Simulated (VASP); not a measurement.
All values below come from PBE GGA with D3 dispersion (Becke-Johnson damping), VASP's PBE PAW potentials (set 64) (plane waves; VASP).

Input for VASP

POSCAR:
```
Cr atom
1
   12.0000000000     0.0000000000     0.0000000000
    0.0000000000    12.5000000000     0.0000000000
    0.0000000000     0.0000000000    13.0000000000
Cr
1
Direct
  0.0000000000   0.0000000000   0.0000000000
```

**KPOINTS**
```
K-points
0
Gamma
 1 1 1
0 0 0
```

**INCAR**
```
SYSTEM=Cr atom
PREC=Normal; ENCUT=520; LREAL=.FALSE.
LASPH=.TRUE.; ISYM=0
EDIFF=1E-6; NELM=200; ALGO=All
LMAXMIX=4
ISMEAR=0; SIGMA=0.01
GGA=PE; IVDW=12
ISPIN=2; MAGMOM=6; NUPDOWN=6
LWAVE=.FALSE.; LCHARG=.FALSE.; LORBIT=10
```

POTCAR, in this order: Cr_pv (PBE.64 set). Program: vasp_gam. Read from the step before: WAVECAR.

What VASP printed:

OSZICAR:
```
       N       E                     dE             d eps       ncg     rms           ort
SDA:   1    -0.544687367358E+01   -0.54469E+01    0.00000E+00    13   0.452E-08   0.000E+00
SDA:   2    -0.544687368235E+01   -0.87691E-08   -0.87846E-08    13   0.614E-07  -0.980E-08
   1 F= -.54473823E+01 E0= -.54473823E+01  d E =-.116146E-24  mag=     6.0000
```

### OUTCAR
```
------------------------ aborting loop because EDIFF is reached ----------------------------------------
 Edisp (eV)   -0.00051
  FORCE on cell =-STRESS in cart. coord.  units (eV):
  Direction    XX          YY          ZZ          XY          YZ          ZX
  --------------------------------------------------------------------------------------
  Total      -0.01195    -0.01125    -0.00951    -0.00000     0.00000     0.00000
  in kB      -0.00982    -0.00924    -0.00781    -0.00000     0.00000     0.00000
  external pressure =       -0.01 kB  Pullay stress =        0.00 kB
  volume of cell :     1950.00
      direct lattice vectors                 reciprocal lattice vectors
    12.000000000  0.000000000  0.000000000     0.083333333  0.000000000  0.000000000
     0.000000000 12.500000000  0.000000000     0.000000000  0.080000000  0.000000000
     0.000000000  0.000000000 13.000000000     0.000000000  0.000000000  0.076923077
 POSITION                                       TOTAL-FORCE (eV/Angst)
 -----------------------------------------------------------------------------------
      0.00000      0.00000      0.00000         0.000252     -0.000133      0.000356
 -----------------------------------------------------------------------------------
    total drift:                                0.000252     -0.000133      0.000356
  FREE ENERGIE OF THE ION-ELECTRON SYSTEM (eV)
  ---------------------------------------------------
  free  energy   TOTEN  =        -5.4473822685 eV

  energy  without entropy=       -5.4473822685  energy(sigma->0) =       -5.44738227

 total charge

# of ion       s       p       d       tot
------------------------------------------
    1        0.252   5.974   4.342  10.569

 magnetization (x)

# of ion       s       p       d       tot
------------------------------------------
    1        0.252   0.002   4.342   4.596
```
(Selected blocks of OUTCAR.)

OUTCAR:
```
 val. band max:       -3.6100052528   @ k =   0.0000   0.0000   0.0000

 cond. band min:      -1.2087701128   @ k =   0.0000   0.0000   0.0000


 Fermi energy:        -3.4674571338

 spin component 1

 k-point     1 :       0.0000    0.0000    0.0000
  band No.  band energies     occupation
      1     -46.1188      1.00000
      2     -46.1188      1.00000
      3     -46.1188      1.00000
      4      -4.3651      1.00000
      5      -3.6101      1.00000
      6      -3.6101      1.00000
      7      -3.6101      1.00000
      8      -3.6100      1.00000
      9      -3.6100      1.00000
     10      -1.1050      0.00000
     11      -1.0999      0.00000
     12      -1.0927      0.00000
     13      -0.2355      0.00000

 Fermi energy:       -41.6889783587

 spin component 2

 k-point     1 :       0.0000    0.0000    0.0000
  band No.  band energies     occupation
      1     -41.7616      1.00000
      2     -41.7615      1.00000
      3     -41.7615      1.00000
      4      -1.2088      0.00000
      5       0.2593      0.00000
      6       0.4505      0.00000
      7       0.4507      0.00000
      8       0.4507      0.00000
      9       0.4513      0.00000
     10       0.4576      0.00000
     11       0.9260      0.00000
     12       0.9946      0.00000
     13       1.0488      0.00000
```

The six valence electrons outside the 3p shell fill the 4s and all five 3d levels of one spin: the septet 3d⁵4s¹, chromium's ground state.

The cell is a free atom in a box.
